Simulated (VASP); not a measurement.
Data:

```cif
data_Cl2Sr
_chemical_formula_sum 'Sr1 Cl2'
_space_group_name_H-M_alt 'P 1'
_space_group_IT_number 1
_cell_length_a 4.97743
_cell_length_b 4.97743
_cell_length_c 4.97743
_cell_angle_alpha 60.000
_cell_angle_beta 60.000
_cell_angle_gamma 60.000
loop_
_space_group_symop_operation_xyz
  'x, y, z'
loop_
_atom_site_label
_atom_site_type_symbol
_atom_site_fract_x
_atom_site_fract_y
_atom_site_fract_z
_atom_site_occupancy
Sr1 Sr 0.00000 0.00000 0.00000 1
Cl1 Cl 0.25000 0.25000 0.25000 1
Cl2 Cl 0.75000 0.75000 0.75000 1
```

Level of theory: PBE GGA, VASP's PBE PAW potentials (set 64) (plane waves; VASP 6.6.1). Run with 480 eV cut-off, 6×6×6 Γ-centred mesh, Gaussian smearing of 0.050 eV, potentials Sr_sv Cl.

Each relaxation starts from this cell; other phases were not tried.

### Question
The cell is relaxed at 5 GPa. What happens?

### Answer
The volume per atom goes from 29.07 to 26.00 Å³ (-10.6 %), and the conventional cubic cell (four times the primitive one given) becomes a = 6.7820 Å, b = 6.7820 Å, c = 6.7820 Å, α = 90.00°, β = 90.00°, γ = 90.00°, space group Fm-3m. The gap on the mesh goes from 5.23 to 5.45 eV.

### Question
The cell is relaxed at 10 GPa. What happens?

### Answer
The volume per atom goes from 29.07 to 24.02 Å³ (-17.3 %), and the conventional cubic cell becomes a = b = c = 6.6061 Å, α = β = γ = 90.00°, space group Fm-3m. The gap on the mesh goes from 5.23 to 5.37 eV.

Failed runs are left out, and for metals the shear rows, which the mesh's noise covers.

The compound is SrCl2 in the fluorite structure.
